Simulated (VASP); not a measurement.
These are PBE GGA with D3 dispersion (zero damping), VASP's PBE PAW potentials (set 64) (plane waves; VASP) values and carry that method's errors.

VASP input:

File POSCAR:
```
ZrSe2
1.0
  1.9284086609  -3.3401020129   0.0000000000
  1.9284086609   3.3401020129   0.0000000000
  0.0000000000   0.0000000000   6.3056601186
Zr Se
1 2
direct
  0.0000000000   0.0000000000   0.0000000000
  0.3333330000   0.6666670000   0.2560475988
  0.6666670000   0.3333330000   0.7439524012
```

### KPOINTS
```
kpoints
0
G
7 7 4
```

### INCAR
```
! general
SYSTEM =ZrSe2
PREC   =Accurate
ENCUT  =520
LREAL  =.FALSE.
LASPH  =.TRUE.

! electronic loop
EDIFF  =1E-7
NELM   =100
ALGO   =Normal
LMAXMIX=4

! smearing
ISMEAR =0
SIGMA  =0.05

! functional
GGA    =PE
IVDW   =11

! ions
IBRION =2
NSW    =30
ISIF   =4
EDIFFG =-0.01

! output
LWAVE  =.FALSE.
LCHARG =.FALSE.
```

POTCAR, in this order: Zr_sv Se (PBE.64 set). Program: vasp_std.

Question: Predict the energy per atom (σ→0), dispersion energy.

Answer: 
The energy per atom (σ→0) is -6766 meV/atom and the dispersion energy comes out as -0.708 eV.

### OSZICAR
```
...
   6 F= -.20296755E+02 E0= -.20296755E+02  d E =-.791610E-02
       N       E                     dE             d eps       ncg     rms          rms(c)
DAV:   1    -0.195890752262E+02   -0.12473E-03   -0.37394E-03   896   0.319E-01    0.335E-02
DAV:   2    -0.195890832565E+02   -0.80303E-05   -0.15278E-04   984   0.648E-02    0.133E-02
DAV:   3    -0.195890829601E+02    0.29638E-06   -0.32803E-06  1304   0.111E-02    0.834E-03
DAV:   4    -0.195890832391E+02   -0.27902E-06   -0.15438E-06  1056   0.746E-03    0.124E-03
DAV:   5    -0.195890832787E+02   -0.39572E-07   -0.12766E-07   568   0.225E-03
   7 F= -.20296782E+02 E0= -.20296782E+02  d E =-.264002E-04
```

The compound is ZrSe2 in the 1T layered structure. This cell is one point of a volume scan, at 1.06 of the reference volume. Symmetry was kept, so distortions that lower it aren't found.
